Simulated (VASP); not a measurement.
Consider the following.

```
CELL_PARAMETERS angstrom
      2.61639     0.00000     0.00000
      0.00000     2.61639     0.00000
      0.00000     0.00000     2.61639
ATOMIC_POSITIONS crystal
  Mg 0.00000 0.00000 0.00000
  O  0.50000 0.50000 0.50000
```

All values below come from r2SCAN meta-GGA, VASP's PBE PAW potentials (set 64) (plane waves; VASP). Numerical set-up: 520 eV cut-off, 13×13×13 Γ-centred mesh, Gaussian smearing of 0.010 eV, potentials Mg O.

Q: Give the direction-averaged independent-particle dielectric function (no local fields, no excitons; a broadening of 0.1 eV leaves a tail below the gap, and fine structure carries the noise of the k-mesh).

A: 
```csv
ħω (eV),ε₁,ε₂
0.00,3.31,0.00
0.40,3.31,0.00
0.80,3.32,0.00
1.20,3.34,0.01
1.60,3.37,0.01
2.00,3.40,0.01
2.40,3.45,0.01
2.80,3.52,0.02
3.20,3.60,0.02
3.60,3.71,0.03
4.00,3.87,0.05
4.40,4.13,0.12
4.80,4.44,0.40
5.20,4.37,0.70
5.60,4.62,1.07
6.00,3.80,1.64
6.40,4.78,1.62
6.80,3.47,1.51
7.20,4.90,2.43
7.60,3.77,1.17
8.00,3.54,2.74
8.40,4.34,2.00
8.80,3.40,2.81
9.20,3.25,2.44
9.60,2.75,1.53
10.00,3.74,1.49
10.40,4.61,1.31
10.80,6.62,2.48
11.20,5.65,4.83
11.60,3.57,7.57
12.00,1.70,6.15
12.50,0.59,5.11
```
ε₂ has its main peak at 11.6 eV (height 7.6); the swings of ε₁ and ε₂ between about 6 and 9 eV are largely ripples from the finite k-mesh, not separate transitions. ε₁(0) averages 3.30, so the electronic refractive index below the gap tends to √3.30 = 1.82.

The structure was generated: MgO was put into the CsCl type (Pm-3m), which need not be its known phase. It was relaxed first.
